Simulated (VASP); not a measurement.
Level of theory: vdW-DF2, VASP's PBE PAW potentials (set 64) (plane waves; VASP 6.6.1).

The input files of a VASP run:

**INCAR**
```
SYSTEM = InP
PREC = Accurate
ENCUT = 520
EDIFF = 1E-7
NELM = 100
ALGO = Normal
LREAL = .FALSE.
LASPH = .TRUE.
ISMEAR = 0
SIGMA = 0.05
GGA = ML
ZAB_VDW = -1.8867
LUSE_VDW = .TRUE.
AGGAC = 0.0
LMAXMIX = 4
LWAVE = .FALSE.
LCHARG = .FALSE.
LORBIT = 11
ICHARG = 11
```

**POSCAR**
```
InP
1.0
  0.0000000000   3.0530453379   3.0530453379
  3.0530453379   0.0000000000   3.0530453379
  3.0530453379   3.0530453379   0.0000000000
In P
1 1
Cartesian
  0.0000000000   0.0000000000   0.0000000000
  1.5265226689   1.5265226689   1.5265226689
```

### KPOINTS
```
k-points along high-symmetry lines
15
Line-mode
Reciprocal
  0.000000   0.000000   0.000000 ! GAMMA
 -0.500000  -0.500000   0.000000 ! X

 -0.500000  -0.500000   0.000000 ! X
 -0.375000  -0.375000   0.250000 ! U

 -0.375000  -0.000000   0.375000 ! K
  0.000000   0.000000   0.000000 ! GAMMA

  0.000000   0.000000   0.000000 ! GAMMA
 -0.000000  -0.000000   0.500000 ! L

 -0.000000  -0.000000   0.500000 ! L
 -0.500000  -0.250000   0.250000 ! W

 -0.500000  -0.250000   0.250000 ! W
 -0.500000  -0.500000   0.000000 ! X
```

POTCAR, in this order: In_d P (PBE.64 set). Program: vasp_std. Read from the step before: CHGCAR.

Output of the run:

OUTCAR:
```
 ion  position               nearest neighbor table
   1  0.000  0.000  0.000-   2 2.64   2 2.64   2 2.64   2 2.64
   2  0.250  0.250  0.250-   1 2.64   1 2.64   1 2.64   1 2.64
  LATTYP: Found a face centered cubic cell.
 ALAT       =     6.1060906758
 Subroutine PRICEL returns:
 Original cell was already a primitive cell.
 Subroutine GETGRP returns: Found 24 space group operations
The static configuration has the point symmetry T_d .
The dynamic configuration has the point symmetry T_d .
 Subroutine INISYM returns: Found 24 space group operations
   k-points           NKPTS =     90   k-points in BZ     NKDIM =     90   number of bands    NBANDS=     13
   number of dos      NEDOS =    301   number of ions     NIONS =      2
   total plane-waves  NPLWV =  32768
   dimension x,y,z NGX =    32 NGY =   32 NGZ =   32
   dimension x,y,z NGXF=    64 NGYF=   64 NGZF=   64
   ions per type =               1   1
   PREC   = accura    normal or accurate (medium, high low for compatibility)
   ISTART =      0    job   : 0-new  1-cont  2-samecut
   ICHARG =     11    charge: 1-file 2-atom 10-const
   ISPIN  =      1    spin polarized calculation?
   LNONCOLLINEAR =      F non collinear calculations
   LSORBIT =      F    spin-orbit coupling
   INIWAV =      1    electr: 0-lowe 1-rand  2-diag
   ENCUT  =  520.0 eV  38.22 Ry    6.18 a.u.   8.03  8.03  8.03*2*pi/ulx,y,z
...
```

### OSZICAR
```
       N       E                     dE             d eps       ncg     rms          rms(c)
DAV:   1     0.117142969222E+03    0.11714E+03   -0.85250E+03  2345   0.148E+03
DAV:   2     0.653633536993E+01   -0.11061E+03   -0.10748E+03  2435   0.324E+02
DAV:   3    -0.189456793492E+01   -0.84309E+01   -0.82544E+01  3075   0.924E+01
DAV:   4    -0.214063501708E+01   -0.24607E+00   -0.24498E+00  2811   0.178E+01
DAV:   5    -0.215165480886E+01   -0.11020E-01   -0.11019E-01  3464   0.322E+00
DAV:   6    -0.215195579158E+01   -0.30098E-03   -0.30098E-03  3011   0.463E-01
DAV:   7    -0.215196473613E+01   -0.89446E-05   -0.89452E-05  3540   0.821E-02
DAV:   8    -0.215196488976E+01   -0.15362E-06   -0.15323E-06  2987   0.105E-02
DAV:   9    -0.215196489224E+01   -0.24872E-08   -0.24816E-08  2056   0.170E-03
   1 F= -.21519649E+01 E0= -.21503624E+01  d E =-.320496E-02
```

**OUTCAR**
```
 val. band max:        3.9357955185   @ k =   0.0000   0.0000   0.0000

 cond. band min:       4.2440023896   @ k =   0.0000   0.0000   0.0357



 k-point     1 :       0.0000    0.0000    0.0000
  band No.  band energies     occupation
      1     -10.1450      2.00000
      2     -10.1450      2.00000
      3     -10.1450      2.00000
      4     -10.0440      2.00000
      5     -10.0440      2.00000
      6      -6.8534      2.00000
      7       3.7418      2.00000
      8       3.9358      1.48698
      9       3.9358      1.48698
     10       3.9358      1.48696
     11       8.0183      0.00000
     12       8.0183      0.00000
     13       8.0183      0.00000

 k-point     2 :      -0.0357   -0.0357    0.0000
  band No.  band energies     occupation
      1     -10.1467      2.00000
      2     -10.1442      2.00000
      3     -10.1442      2.00000
      4     -10.0443      2.00000
      5     -10.0437      2.00000
      6      -6.8376      2.00000
      7       3.3483      2.00000
      8       3.8968      1.92094
      9       3.8968      1.92093
     10       4.3280      0.00000
     11       7.9558      0.00000
     12       8.0735      0.00000
     13       8.0735      0.00000

 k-point     3 :      -0.0714   -0.0714    0.0000
  band No.  band energies     occupation
      1     -10.1516      2.00000
      2     -10.1419      2.00000
      3     -10.1419      2.00000
      4     -10.0452      2.00000
      5     -10.0429      2.00000
      6      -6.7903      2.00000
      7       2.8746      2.00000
      8       3.7870      2.00000
      9       3.7870      2.00000
     10       4.7952      0.00000
     11       7.7873      0.00000
     12       8.2319      0.00000
     13       8.2319      0.00000

 k-point     4 :      -0.1071   -0.1071    0.0000
  band No.  band energies     occupation
      1     -10.1593      2.00000
      2     -10.1381      2.00000
      3     -10.1381      2.00000
      4     -10.0466      2.00000
...
```

The density is held fixed in this step, so its total energy and stress have no physical meaning. Unless said otherwise, spin-orbit coupling is left out, though it shifts the bands of the heavy elements here.

The compound is InP in the zinc blende structure. It was relaxed first, which changed the volume by +13 %. At this level and volume it has no gap, though real InP is a semiconductor: at Γ, bands 8 to 10 meet at 3.9358 eV and are partly filled, and the s-like band 7, normally the conduction band's edge, lies below them. The band edges that VASP prints above therefore don't give a true gap.
